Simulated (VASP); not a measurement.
Consider the following.

```
O2Si
1.0
    5.93088     0.00000     0.00000
    0.00000     2.68416     0.00000
    0.00000     0.00000    26.91114
O Si
16 8
Direct
  0.25000   0.00000   0.28959
  0.75000   0.00000   0.40378
  0.56504   0.50000   0.33027
  0.93496   0.50000   0.33027
  0.25000   0.00000   0.37574
  0.25000   0.00000   0.51062
  0.05408   0.50000   0.44416
  0.44592   0.50000   0.44416
  0.75000   0.00000   0.48938
  0.75000   0.00000   0.62426
  0.55408   0.50000   0.55584
  0.94592   0.50000   0.55584
  0.25000   0.00000   0.59622
  0.06504   0.50000   0.66973
  0.43496   0.50000   0.66973
  0.75000   0.00000   0.71041
  0.75000   0.00000   0.34079
  0.25000   0.50000   0.32673
  0.25000   0.00000   0.44073
  0.75000   0.50000   0.44808
  0.75000   0.00000   0.55927
  0.25000   0.50000   0.55192
  0.25000   0.00000   0.65921
  0.75000   0.50000   0.67327
```

Computed with PBEsol GGA, VASP's PBE PAW potentials (set 64) (plane waves; VASP). Settings: PREC = Normal, LREAL = Auto, 450 eV cut-off, 4×7×1 Γ-centred mesh, Gaussian smearing of 0.050 eV, potentials O Si.

At this cut-off the stress carries a Pulay error, which pulls relaxed volumes low.

### Question
Predict the energy per atom (σ→0), band gap (on the k-mesh) with the smallest direct gap where there is one.

### Answer

- band gap (on the k-mesh): 3.88 eV
- smallest direct gap (on the k-mesh): 3.88 eV
- energy per atom (σ→0): -8.056 eV/atom

Only differences to runs with the same potentials and settings are physical.

The cell is a thin slab with vacuum, built from SiO2 (rutile, stishovite, a high-pressure form): (110) face.
